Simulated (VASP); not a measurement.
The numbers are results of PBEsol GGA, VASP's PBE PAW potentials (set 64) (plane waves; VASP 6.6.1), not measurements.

Gaps are without spin-orbit coupling.

- volume per atom: 14.85 Å³/atom
- band gap (over mesh and band path): 5.56 eV
- smallest direct gap (over mesh and band path): 5.56 eV

Task: Which relaxed crystal gives these values?
A) RuS2, Pa-3 (205)
B) RbH, Fm-3m (225)
C) SiO2, P4_12_12 (92)
D) ZnSiP2, I-42d (122)

Result: C, SiO2, P4_12_12 (92)
